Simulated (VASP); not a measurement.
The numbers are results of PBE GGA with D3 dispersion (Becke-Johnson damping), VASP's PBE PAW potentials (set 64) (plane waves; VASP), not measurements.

Input for VASP

File POSCAR:
```
WSe2 on Cu
1
    6.5600000000     0.0000000000     0.0000000000
   -3.2800000000     5.6811260000     0.0000000000
    0.0000000000     0.0000000000    27.4963830000
Cu W Se
28 4 8
Direct
  0.0000000000   0.0000000000   0.2727630000
  0.1904760000   0.2380950000   0.3485630000
  0.2380950000   0.0476190000   0.4243640000
  0.0000000000   0.0000000000   0.5001640000
  0.1428570000   0.4285710000   0.2727630000
  0.3333330000   0.6666670000   0.3485630000
  0.3809520000   0.4761900000   0.4243640000
  0.1428570000   0.4285710000   0.5001640000
  0.2857140000   0.8571430000   0.2727630000
  0.4761900000   0.0952380000   0.3485630000
  0.5238100000   0.9047620000   0.4243640000
  0.2857140000   0.8571430000   0.5001640000
  0.4285710000   0.2857140000   0.2727630000
  0.6190480000   0.5238100000   0.3485630000
  0.6666670000   0.3333330000   0.4243640000
  0.4285710000   0.2857140000   0.5001640000
  0.5714290000   0.7142860000   0.2727630000
  0.7619050000   0.9523810000   0.3485630000
  0.8095240000   0.7619050000   0.4243640000
  0.5714290000   0.7142860000   0.5001640000
  0.7142860000   0.1428570000   0.2727630000
  0.9047620000   0.3809520000   0.3485630000
  0.9523810000   0.1904760000   0.4243640000
  0.7142860000   0.1428570000   0.5001640000
  0.8571430000   0.5714290000   0.2727630000
  0.0476190000   0.8095240000   0.3485630000
  0.0952380000   0.6190480000   0.4243640000
  0.8571430000   0.5714290000   0.5001640000
  0.6666670000   0.3333330000   0.6664350000
  0.6666670000   0.8333330000   0.6664350000
  0.1666670000   0.3333330000   0.6664350000
  0.1666670000   0.8333330000   0.6664350000
  0.5000000000   0.5000000000   0.7272370000
  0.5000000000   0.5000000000   0.6056320000
  0.5000000000   0.0000000000   0.7272370000
  0.5000000000   0.0000000000   0.6056320000
  0.0000000000   0.5000000000   0.7272370000
  0.0000000000   0.5000000000   0.6056320000
  0.0000000000   0.0000000000   0.7272370000
  0.0000000000   0.0000000000   0.6056320000
```

INCAR:
```
ALGO  =  Normal
DIPOL  =  0.5 0.5 0.5
EDIFF  =  1E-5
EDIFFG  =  -0.03
ENCUT  =  350
GGA  =  PE
IBRION  =  2
IDIPOL  =  3
ISIF  =  2
ISMEAR  =  1
IVDW  =  12
LASPH  =  .True.
LCHARG  =  .False.
LDIPOL  =  .True.
LMAXMIX  =  6
LREAL  =  Auto
LWAVE  =  .True.
NELM  =  100
NELMIN  =  4
NSW  =  70
PREC  =  Normal
SIGMA  =  0.1
SYMPREC  =  1E-4
SYSTEM  =  WSe2 on Cu
```

**KPOINTS**
```
Automatic mesh
0
Gamma
4 4 1
0 0 0
```

POTCAR, in this order: Cu W Se (PBE.64 set). Program: vasp_std.

Output of the run:

### OSZICAR
```
...
DAV:   5    -0.184546304097E+03   -0.16660E-02   -0.93665E-03  2348   0.208E+00    0.239E-01
DAV:   6    -0.184543890546E+03    0.24136E-02   -0.52623E-03  3252   0.152E+00    0.558E-02
DAV:   7    -0.184543979788E+03   -0.89242E-04   -0.13493E-03  2784   0.240E-01    0.472E-02
DAV:   8    -0.184543970916E+03    0.88729E-05   -0.35690E-04  2696   0.223E-01    0.231E-02
DAV:   9    -0.184543959778E+03    0.11137E-04   -0.32593E-05  1364   0.836E-02    0.169E-02
DAV:  10    -0.184543955513E+03    0.42654E-05   -0.34922E-05  1540   0.640E-02
  29 F= -.20413986E+03 E0= -.20413635E+03  d E =-.137126E-01
       N       E                     dE             d eps       ncg     rms          rms(c)
DAV:   1    -0.184393247040E+03    0.15071E+00   -0.36679E+01  1824   0.129E+01    0.144E+00
DAV:   2    -0.184496262744E+03   -0.10302E+00   -0.11188E+00  2724   0.358E+00    0.705E-01
DAV:   3    -0.184493314351E+03    0.29484E-02   -0.25362E-02  2216   0.194E+00    0.512E-01
DAV:   4    -0.184496718606E+03   -0.34043E-02   -0.23249E-02  2460   0.294E+00    0.479E-01
DAV:   5    -0.184494428180E+03    0.22904E-02   -0.32363E-02  2328   0.390E+00    0.409E-01
DAV:   6    -0.184490241050E+03    0.41871E-02   -0.11692E-02  3420   0.190E+00    0.120E-01
DAV:   7    -0.184490580322E+03   -0.33927E-03   -0.47695E-03  2812   0.565E-01    0.651E-02
DAV:   8    -0.184490489730E+03    0.90592E-04   -0.95845E-04  2496   0.491E-01    0.459E-02
DAV:   9    -0.184490480686E+03    0.90444E-05   -0.28444E-04  2184   0.207E-01    0.248E-02
DAV:  10    -0.184490477324E+03    0.33619E-05   -0.15744E-04  2492   0.749E-02    0.148E-02
DAV:  11    -0.184490479758E+03   -0.24344E-05   -0.35361E-05  1388   0.725E-02
  30 F= -.20413886E+03 E0= -.20413547E+03  d E =-.127092E-01
       N       E                     dE             d eps       ncg     rms          rms(c)
DAV:   1    -0.184496930758E+03   -0.64534E-02   -0.87672E+00  1824   0.627E+00    0.660E-01
DAV:   2    -0.184521299567E+03   -0.24369E-01   -0.26364E-01  2720   0.182E+00    0.348E-01
DAV:   3    -0.184520914394E+03    0.38517E-03   -0.92842E-03  2196   0.151E+00    0.263E-01
DAV:   4    -0.184520852170E+03    0.62224E-04   -0.33311E-03  2228   0.139E+00    0.230E-01
DAV:   5    -0.184522876470E+03   -0.20243E-02   -0.11244E-02  2588   0.206E+00    0.227E-01
DAV:   6    -0.184520002330E+03    0.28741E-02   -0.58976E-03  3252   0.170E+00    0.728E-02
DAV:   7    -0.184519981801E+03    0.20528E-04   -0.12745E-03  3408   0.498E-01    0.471E-02
DAV:   8    -0.184519997115E+03   -0.15314E-04   -0.59751E-04  2816   0.236E-01    0.279E-02
DAV:   9    -0.184519996027E+03    0.10879E-05   -0.93949E-05  1968   0.664E-02
  31 F= -.20414263E+03 E0= -.20413918E+03  d E =-.164778E-01
       N       E                     dE             d eps       ncg     rms          rms(c)
DAV:   1    -0.184523100327E+03   -0.31032E-02   -0.34479E-01  1824   0.119E+00    0.170E-01
DAV:   2    -0.184524035982E+03   -0.93565E-03   -0.10050E-02  2808   0.362E-01    0.848E-02
DAV:   3    -0.184524163684E+03   -0.12770E-03   -0.84668E-04  2392   0.452E-01    0.802E-02
DAV:   4    -0.184524108269E+03    0.55416E-04   -0.11236E-03  2256   0.674E-01    0.659E-02
DAV:   5    -0.184523996716E+03    0.11155E-03   -0.34015E-04  2308   0.460E-01    0.361E-02
DAV:   6    -0.184523986761E+03    0.99555E-05   -0.14292E-04  2728   0.233E-01    0.152E-02
DAV:   7    -0.184523985366E+03    0.13952E-05   -0.39021E-05  1560   0.135E-01
  32 F= -.20414742E+03 E0= -.20414396E+03  d E =-.479066E-02
       N       E                     dE             d eps       ncg     rms          rms(c)
DAV:   1    -0.184523933374E+03    0.53387E-04   -0.47725E-01  1824   0.140E+00    0.201E-01
DAV:   2    -0.184525242490E+03   -0.13091E-02   -0.13799E-02  2824   0.469E-01    0.982E-02
DAV:   3    -0.184526018896E+03   -0.77641E-03   -0.33841E-03  2640   0.108E+00    0.135E-01
DAV:   4    -0.184525224879E+03    0.79402E-03   -0.24962E-03  2268   0.102E+00    0.644E-02
DAV:   5    -0.184525179964E+03    0.44916E-04   -0.22266E-04  2664   0.337E-01    0.408E-02
DAV:   6    -0.184525175167E+03    0.47967E-05   -0.21421E-04  2492   0.242E-01    0.189E-02
DAV:   7    -0.184525177501E+03   -0.23340E-05   -0.72518E-05  1960   0.132E-01
  33 F= -.20414955E+03 E0= -.20414607E+03  d E =-.692477E-02
       N       E                     dE             d eps       ncg     rms          rms(c)
DAV:   1    -0.184525596156E+03   -0.42099E-03   -0.21114E-01  1844   0.100E+00    0.739E-02
DAV:   2    -0.184526077572E+03   -0.48142E-03   -0.45909E-03  2856   0.345E-01    0.548E-02
DAV:   3    -0.184526341054E+03   -0.26348E-03   -0.17027E-03  2596   0.773E-01    0.751E-02
DAV:   4    -0.184526055785E+03    0.28527E-03   -0.75852E-04  2052   0.586E-01    0.271E-02
DAV:   5    -0.184526052240E+03    0.35446E-05   -0.97010E-05  1912   0.164E-01
  34 F= -.20415102E+03 E0= -.20414750E+03  d E =-.147146E-02
       N       E                     dE             d eps       ncg     rms          rms(c)
DAV:   1    -0.184526035266E+03    0.20519E-04   -0.14302E-01  1844   0.841E-01    0.608E-02
DAV:   2    -0.184526362417E+03   -0.32715E-03   -0.33316E-03  2840   0.297E-01    0.491E-02
DAV:   3    -0.184526373648E+03   -0.11231E-04   -0.36678E-04  2188   0.302E-01    0.421E-02
DAV:   4    -0.184526362911E+03    0.10737E-04   -0.11510E-04  1992   0.189E-01    0.300E-02
DAV:   5    -0.184526384428E+03   -0.21517E-04   -0.17121E-04  1680   0.288E-01    0.302E-02
DAV:   6    -0.184526350586E+03    0.33842E-04   -0.12519E-04  1184   0.223E-01    0.113E-02
DAV:   7    -0.184526345967E+03    0.46190E-05   -0.26233E-05  1120   0.770E-02
  35 F= -.20415181E+03 E0= -.20414829E+03  d E =-.225472E-02
       N       E                     dE             d eps       ncg     rms          rms(c)
DAV:   1    -0.184524592600E+03    0.17580E-02   -0.56972E-01  1836   0.164E+00    0.120E-01
DAV:   2    -0.184525840836E+03   -0.12482E-02   -0.12558E-02  2824   0.511E-01    0.795E-02
DAV:   3    -0.184526286576E+03   -0.44574E-03   -0.25428E-03  2236   0.100E+00    0.101E-01
DAV:   4    -0.184525837072E+03    0.44950E-03   -0.14982E-03  2124   0.831E-01    0.474E-02
DAV:   5    -0.184525801885E+03    0.35187E-04   -0.20765E-04  2448   0.175E-01    0.315E-02
DAV:   6    -0.184525799240E+03    0.26454E-05   -0.13672E-04  2152   0.157E-01    0.244E-02
DAV:   7    -0.184525800696E+03   -0.14564E-05   -0.11485E-04  2140   0.192E-01    0.185E-02
DAV:   8    -0.184525796073E+03    0.46237E-05   -0.24682E-05  1136   0.801E-02
  36 F= -.20415223E+03 E0= -.20414871E+03  d E =-.268283E-02
       N       E                     dE             d eps       ncg     rms          rms(c)
DAV:   1    -0.184526015463E+03   -0.21477E-03   -0.39473E-02  1844   0.433E-01    0.331E-02
DAV:   2    -0.184526102084E+03   -0.86621E-04   -0.89332E-04  2824   0.150E-01    0.249E-02
DAV:   3    -0.184526116396E+03   -0.14312E-04   -0.12450E-04  2068   0.231E-01    0.225E-02
DAV:   4    -0.184526103812E+03    0.12584E-04   -0.10365E-04  1164   0.212E-01    0.165E-02
DAV:   5    -0.184526095373E+03    0.84388E-05   -0.24853E-05  1128   0.101E-01
  37 F= -.20415228E+03 E0= -.20414876E+03  d E =-.272435E-02
       N       E                     dE             d eps       ncg     rms          rms(c)
DAV:   1    -0.184525569442E+03    0.53437E-03   -0.21828E-01  1840   0.102E+00    0.753E-02
DAV:   2    -0.184526035745E+03   -0.46630E-03   -0.39275E-03  2940   0.396E-01    0.695E-02
DAV:   3    -0.184526191290E+03   -0.15555E-03   -0.20138E-03  3036   0.771E-01    0.679E-02
DAV:   4    -0.184525976212E+03    0.21508E-03   -0.81597E-04  2152   0.612E-01    0.312E-02
DAV:   5    -0.184525965277E+03    0.10935E-04   -0.15802E-04  2420   0.280E-01    0.264E-02
DAV:   6    -0.184525962252E+03    0.30254E-05   -0.95053E-05  2088   0.165E-01
  38 F= -.20415284E+03 E0= -.20414929E+03  d E =-.562656E-03
```

OUTCAR:
```
------------------------ aborting loop because EDIFF is reached ----------------------------------------
 Edisp (eV)  -19.62688
  FORCE on cell =-STRESS in cart. coord.  units (eV):
  Direction    XX          YY          ZZ          XY          YZ          ZX
  --------------------------------------------------------------------------------------
  Total       6.60270     6.60270    -1.96020    -0.00006     0.00000     0.00000
  in kB      10.32330    10.32329    -3.06476    -0.00009     0.00000     0.00000
  external pressure =        5.86 kB  Pullay stress =        0.00 kB
  volume of cell :     1024.74
      direct lattice vectors                 reciprocal lattice vectors
     6.560000000  0.000000000  0.000000000     0.152439024  0.088010722  0.000000000
    -3.280000000  5.681126000  0.000000000     0.000000000  0.176021444  0.000000000
     0.000000000  0.000000000 27.496383000     0.000000000  0.000000000  0.036368420
 POSITION                                       TOTAL-FORCE (eV/Angst)
 -----------------------------------------------------------------------------------
      0.00000      0.00000      7.59942        -0.000000      0.000000     -0.000764
      0.47121      1.34664      9.70165        -0.004477      0.000684      0.010329
      1.40481      0.26985     11.79907        -0.008691     -0.000601      0.001629
      0.00000      0.00000     13.91652        -0.000000      0.000000     -0.021742
     -0.46822      2.43263      7.61059        -0.002927      0.001290     -0.003546
     -0.00000      3.78742      9.69801        -0.000000      0.000000      0.002231
      0.92572      2.69841     11.77679         0.003729      0.003350     -0.001330
     -0.49366      2.44511     13.85699         0.012582     -0.010478     -0.000338
     -0.93917      4.87030      7.61059         0.002581      0.001890     -0.003546
      2.81360      0.53875      9.71375        -0.005897      0.000476     -0.002078
      0.48024      5.13362     11.77679        -0.004766      0.001555     -0.001330
     -0.91564      4.88609     13.85699        -0.015365     -0.005658     -0.000338
      1.87520      1.62321      7.61233         0.002133      0.003756      0.011062
      2.33977      2.97510      9.71375         0.003360      0.004869     -0.002078
      3.28000      1.89371     11.79985        -0.000000      0.000000     -0.004410
      1.86495      1.63267     13.86902        -0.001973     -0.000460     -0.001080
      1.40739      4.05932      7.61059         0.000346     -0.003180     -0.003546
      1.87817      5.41589      9.70165         0.001646     -0.004219      0.010329
      2.81129      4.32960     11.79907         0.003825      0.007827      0.001629
      1.40930      4.03105     13.85699         0.002783      0.016136     -0.000338
      4.21666      0.81237      7.61233        -0.004320     -0.000031      0.011062
      4.68663      2.16727      9.71375         0.002537     -0.005345     -0.002078
      5.62389      1.08167     11.79907         0.004866     -0.007226      0.001629
      4.21359      0.79876     13.86902         0.001385     -0.001479     -0.001080
      3.74814      3.24555      7.61233         0.002186     -0.003726      0.011062
     -2.34938      4.59972      9.70165         0.002831      0.003535      0.010329
     -1.40596      3.53022     11.77679         0.001037     -0.004905     -0.001330
      3.76146      3.24970     13.86902         0.000588      0.001939     -0.001080
      3.28000      1.89371     18.05604        -0.000000      0.000000     -0.027995
      1.63644      4.72887     18.05464         0.001096     -0.001015     -0.002500
     -0.00289      1.89949     18.05464        -0.001427     -0.000442     -0.002500
     -1.63354      4.73389     18.05464         0.000331      0.001456     -0.002500
      1.64132      2.83841     19.74065        -0.018951      0.008195     -0.006961
      1.63845      2.83206     16.34771         0.011068     -0.000944     -0.001248
      3.28121      0.00222     19.74065         0.002378     -0.020509     -0.006961
      3.28814      0.00291     16.34771        -0.004716      0.010057     -0.001248
      4.91747      2.84050     19.74065         0.016572      0.012314     -0.006961
      4.91341      2.84616     16.34771        -0.006352     -0.009113     -0.001248
      0.00000      0.00000     19.73435        -0.000000      0.000000      0.016934
      0.00000      0.00000     16.37854        -0.000000      0.000000      0.023929
 -----------------------------------------------------------------------------------
    total drift:                               -0.000301     -0.000022      0.091458
  FREE ENERGIE OF THE ION-ELECTRON SYSTEM (eV)
  ---------------------------------------------------
  free  energy   TOTEN  =      -204.1528379787 eV

  energy  without entropy=     -204.1422076110  energy(sigma->0) =     -204.14929452

 reached required accuracy - stopping structural energy minimisation
```
(Selected blocks of OUTCAR.)

CONTCAR:
```
WSe2 on Cu
   1.00000000000000
     6.5599999999999996    0.0000000000000000    0.0000000000000000
    -3.2799999999999998    5.6811259999999999    0.0000000000000000
     0.0000000000000000    0.0000000000000000   27.4963830000000016
  Cu              W               Se
    28     4     8
Direct
     0.0000000000000000    0.0000000000000000    0.2763790150404432
     0.1903498469421357    0.2370373254109454    0.3528336757292788
     0.2378979854093468    0.0475000303474689    0.4291133743809818
     0.0000000000000000    0.0000000000000000    0.5061219913117008
     0.1427219002241829    0.4281950145433037    0.2767850526340002
     0.3333330000000032    0.6666669999999968    0.3527013646615241
     0.3786054185530053    0.4749788572276309    0.4283030845452894
     0.1399427378015457    0.4303922248828831    0.5039568303196172
     0.2854731143191208    0.8572780997758171    0.2767850526340002
     0.4763180730979246    0.0948320238024790    0.3532737752198564
     0.5250211427723693    0.9036265613253746    0.4283030845452894
     0.2904494870813376    0.8600572621984542    0.5039568303196172
     0.4287136481971524    0.2857189555691920    0.2768483438331785
     0.6185139507045539    0.5236819269020753    0.3532737752198564
     0.6666669999999968    0.3333330000000032    0.4291419848553865
     0.4279838889775298    0.2873855061887598    0.5043944886143603
     0.5718049854566961    0.7145268856808793    0.2767850526340002
     0.7629626745890549    0.9533125215311973    0.3528336757292788
     0.8096020449381288    0.7621020145906531    0.4291133743809818
     0.5696077751171164    0.7095505129186623    0.5039568303196172
     0.7142810444308080    0.1429946926279602    0.2768483438331785
     0.9051679761975209    0.3814860492954457    0.3532737752198564
     0.9524999696525309    0.1903979550618708    0.4291133743809818
     0.7126144938112406    0.1405983827887700    0.5043944886143603
     0.8570053073720398    0.5712863518028475    0.2768483438331785
     0.0466874784688026    0.8096501530578645    0.3528336757292788
     0.0963734386746256    0.6213945814469950    0.4283030845452894
     0.8594016172112300    0.5720161110224704    0.5043944886143603
     0.6666669999999968    0.3333330000000032    0.6566697999516933
     0.6656487562452230    0.8323820988202506    0.6566186026358657
     0.1667343425750177    0.3343512437547769    0.6566186026358657
     0.1676179011797496    0.8332656574249823    0.6566186026358657
     0.5000117046208558    0.4996208294494252    0.7179362295176631
     0.4990149513616582    0.4985028869625306    0.5945402270691780
     0.5003791705505748    0.0003908751714305    0.7179362295176631
     0.5014971130374696    0.0005120643991279    0.5945402270691780
     0.9996091248285698    0.4999882953791444    0.7179362295176631
     0.9994879356008718    0.5009850486383409    0.5945402270691780
     0.0000000000000000    0.0000000000000000    0.7177071538151034
     0.0000000000000000    0.0000000000000000    0.5956616368662886
```

The cell is a stack of two materials on one in-plane lattice. The copper slab is compressed in plane to match the WSe2 layer, and the cell is held fixed while the atoms relax. The energy, stress and relaxed positions are therefore those of strained copper under WSe2, not of copper at its own lattice constant.
